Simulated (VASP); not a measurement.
Method: PBE GGA, VASP's PBE PAW potentials (set 64) (plane waves; VASP).

VASP input:

**KPOINTS**
```
Automatic mesh
0
G
 7 8 7
```

### INCAR
```
PREC = Accurate
SIGMA = 0.1   # width (eV)
LMAXMIX = 6
GGA = PE
ALGO = Normal   # blocked Davidson
NELM = 100
ENCUT = 400
ISMEAR = 1
LWAVE = .False.
LASPH = .True.   # aspherical one-centre terms
ISIF = 2   # forces and stress, cell fixed
SYSTEM = Cu3Au
EDIFF = 1E-6   # SCF stop (eV)
LREAL = .False.
LCHARG = .False.
```

POSCAR:
```
Cu3Au
3.8387770
  1.0000000000   0.0000000000   0.0000000000
  0.0000000000   0.9689038983   0.0000000000
  0.0000000000   0.0000000000   0.9772367606
Cu Au
3 1
direct
  0.0000000000   0.5000000000   0.5000000000
  0.5000000000   0.0000000000   0.5000000000
  0.5000000000   0.5000000000   0.0000000000
  0.0187540000   0.0000000000   0.0000000000
```

POTCAR, in this order: Cu Au (PBE.64 set). Program: vasp_std.

The resulting files:

**OSZICAR**
```
       N       E                     dE             d eps       ncg     rms          rms(c)
DAV:   1     0.328570722546E+03    0.32857E+03   -0.17437E+04  4280   0.224E+03
DAV:   2     0.132102278875E+02   -0.31536E+03   -0.30695E+03  4166   0.409E+02
DAV:   3    -0.163091496761E+02   -0.29519E+02   -0.28250E+02  5368   0.163E+02
DAV:   4    -0.171850665716E+02   -0.87592E+00   -0.87127E+00  5840   0.309E+01
DAV:   5    -0.171948228628E+02   -0.97563E-02   -0.97521E-02  6014   0.283E+00    0.154E+01
DAV:   6    -0.157672015372E+02    0.14276E+01   -0.27309E+01  4664   0.118E+02    0.752E+00
DAV:   7    -0.145901590855E+02    0.11770E+01   -0.72116E+00  4980   0.879E+01    0.472E+00
DAV:   8    -0.145922884729E+02   -0.21294E-02   -0.52255E-01  5734   0.829E+00    0.325E+00
DAV:   9    -0.146064123338E+02   -0.14124E-01   -0.43223E-01  6668   0.188E+01    0.212E+00
DAV:  10    -0.145691071224E+02    0.37305E-01   -0.11356E-01  6470   0.133E+01    0.956E-01
DAV:  11    -0.145640226500E+02    0.50845E-02   -0.60399E-02  6434   0.502E+00    0.332E-01
DAV:  12    -0.145640328766E+02   -0.10227E-04   -0.41060E-03  6260   0.106E+00    0.117E-01
DAV:  13    -0.145639496601E+02    0.83216E-04   -0.55881E-04  6590   0.638E-01    0.337E-02
DAV:  14    -0.145639446410E+02    0.50191E-05   -0.70324E-05  6114   0.188E-01    0.963E-03
DAV:  15    -0.145639441779E+02    0.46309E-06   -0.10135E-05  4586   0.473E-02    0.838E-03
DAV:  16    -0.145639438265E+02    0.35140E-06   -0.11214E-06  2254   0.346E-02
   1 F= -.14563944E+02 E0= -.14563873E+02  d E =-.213412E-03
```

File OUTCAR:
```
------------------------ aborting loop because EDIFF is reached ----------------------------------------
  FORCE on cell =-STRESS in cart. coord.  units (eV):
  Direction    XX          YY          ZZ          XY          YZ          ZX
  --------------------------------------------------------------------------------------
  Total        0.2715692      0.5738085      0.4436250      0.0000000      0.0000000      0.0000000
  in kB        8.1232886     17.1639957     13.2698923      0.0000000      0.0000000      0.0000000
  external PRESSURE =      12.8523922 kB  Pullay stress =       0.0000000 kB
  volume of cell :       53.56
      direct lattice vectors                 reciprocal lattice vectors
     3.838777000  0.000000000  0.000000000     0.260499633  0.000000000  0.000000000
     0.000000000  3.719406000  0.000000000     0.000000000  0.268860135  0.000000000
     0.000000000  0.000000000  3.751394000     0.000000000  0.000000000  0.266567575
  FREE ENERGIE OF THE ION-ELECTRON SYSTEM (eV)
  ---------------------------------------------------
  free  energy   TOTEN  =       -14.5639438265 eV

  energy  without entropy=      -14.5637304142  energy(sigma->0) =      -14.56387269
```
(Selected blocks of OUTCAR.)

The compound is Cu3Au in the L1_2 structure. The cell was not relaxed at this level, atoms are displaced from their ideal sites.
